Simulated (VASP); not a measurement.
Level of theory: PBE GGA, VASP's PBE PAW potentials (set 64) (plane waves; VASP).

A VASP calculation is set up with these files.

INCAR:
```
! general
SYSTEM = LiF
PREC   = Accurate
ENCUT  = 600
LREAL  = F
LASPH  = T

! electronic loop
EDIFF  = 1E-7
NELM   = 100
ALGO   = Normal

! smearing
ISMEAR = 0
SIGMA  = 0.05

! functional
GGA    = PE

! ions
ISIF   = 2

! output
LWAVE  = F
LCHARG = F
```

### POSCAR
```
LiF
2.0682980
  0.0196078429   0.9803921457   0.9803921457
  0.9999999886   0.0000000000   0.9999999886
  0.9803921457   0.9803921457   0.0196078429
Li F
1 1
Cart
  0.0000000000   0.0000000000   0.0000000000
  0.9999999886   0.9803921457   0.9999999886
```

File KPOINTS:
```
Automatic mesh
0
Gamma
10 10 10
0 0 0
```

POTCAR, in this order: Li_sv F (PBE.64 set). Program: vasp_std.

### Question
Estimate the energy per atom (σ→0), band gap (on the k-mesh).

### Answer

```yaml
energy per atom (σ→0): -4.819 eV/atom
band gap (on the k-mesh): 8.80 eV
```

### OSZICAR
```
...
DAV:   6    -0.962705639989E+01    0.52102E+00   -0.28402E+00  3136   0.131E+01    0.143E+00
DAV:   7    -0.963093681325E+01   -0.38804E-02   -0.19473E-02  4041   0.159E+00    0.866E-01
DAV:   8    -0.963767126334E+01   -0.67345E-02   -0.17044E-02  4228   0.176E+00    0.105E-01
DAV:   9    -0.963775298069E+01   -0.81717E-04   -0.83055E-04  3431   0.326E-01    0.433E-02
DAV:  10    -0.963782607677E+01   -0.73096E-04   -0.15810E-04  3416   0.122E-01    0.681E-03
DAV:  11    -0.963782973965E+01   -0.36629E-05   -0.21380E-06  4163   0.202E-02    0.164E-03
DAV:  12    -0.963782979673E+01   -0.57081E-07   -0.58047E-07  3427   0.891E-03
   1 F= -.96378298E+01 E0= -.96378298E+01  d E =-.834195E-15
```

The compound is LiF in the rock salt structure. This cell was strained or had an atom moved on purpose.
